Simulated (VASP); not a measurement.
**Ga4As3Sb (ordered alloy cell): computed properties**

The numbers are results of PBEsol GGA, VASP's PBE PAW potentials (set 64) (plane waves; VASP), not measurements.

For Ga4As3Sb, the space group is P-43m (215) and the cell is a = b = c = 5.775 Å, α = β = γ = 90.00°. The volume per atom is 24.08 Å^3/atom, the band gap (over mesh and band path) comes out as none (metal, semimetal or under 0.01 eV) and the density is 5.39 g/cm³.

```cif
data_As3Ga4Sb
_chemical_formula_sum 'Ga4 Sb1 As3'
_space_group_name_H-M_alt 'P-43m'
_space_group_IT_number 215
_space_group_name_Hall 'P -4 2 3'
_cell_length_a 5.77511
_cell_length_b 5.77511
_cell_length_c 5.77511
_cell_angle_alpha 90.000
_cell_angle_beta 90.000
_cell_angle_gamma 90.000
loop_
_atom_site_label
_atom_site_type_symbol
_atom_site_symmetry_multiplicity
_atom_site_Wyckoff_symbol
_atom_site_fract_x
_atom_site_fract_y
_atom_site_fract_z
_atom_site_occupancy
Ga1 Ga 4 e 0.74144 0.74144 0.74144 1
Sb1 Sb 1 a 0.00000 0.00000 0.00000 1
As1 As 3 c 0.00000 0.50000 0.50000 1
```

Unless said otherwise, spin-orbit coupling is left out, though it shifts the bands of the heavy elements here.

The structure was generated: Ga4As3Sb was put into an ordered model structure (P-43m), which need not be its known phase. It was relaxed first. Symmetry was kept, so distortions that lower it aren't found.
